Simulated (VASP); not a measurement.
Here is the system:

```xyz
2
Lattice="2.8059 0.0000 0.0000 0.0000 2.8059 0.0000 0.0000 0.0000 4.0275" Properties=species:S:1:pos:R:3 pbc="T T T"
Ti     0.0000     0.0000     0.0000
Al     1.4030     1.4030     2.0137
```

Computed with revTPSS meta-GGA, VASP's PBE PAW potentials (set 64) (plane waves; VASP). Numerical set-up: 520 eV cut-off, 14×14×10 Γ-centred mesh, tetrahedra with Blöchl corrections, potentials Ti_sv Al.

### Question
Tabulate the total density of states (states/eV per cell) against energy (eV; zero at the valence-band maximum or, without a gap, the Fermi level).

### Answer

```
E (eV) | DOS (states/eV)
    -9.95 |  0.00
    -9.41 |  0.00
    -8.87 | # 0.10
    -8.22 | ### 0.23
    -7.68 | #### 0.35
    -7.14 | #### 0.38
    -6.60 | ##### 0.39
    -6.06 | ##### 0.41
    -5.52 | ##### 0.44
    -4.98 | ####### 0.60
    -4.33 | ##### 0.47
    -3.79 | ###### 0.54
    -3.25 | ######## 0.70
    -2.71 | ############ 1.05
    -2.17 | ################ 1.39
    -1.52 | ########################## 2.25
    -0.98 | ########### 0.91
    -0.44 | ##################### 1.79
     0.10 | ################### 1.62
     0.64 | ############ 0.99
     1.18 | ####################### 1.96
     1.72 | ######################### 2.15
     2.37 | ############################## 2.55
     2.91 | ############ 1.02
     3.45 | ########### 0.97
```
Within 2 eV below the Fermi level the largest weight inside VASP's projection spheres is Ti d.

The compound is TiAl in the L1_0 structure. It was relaxed first. The electron count is odd and the run is not spin-polarised, which forces a metal.
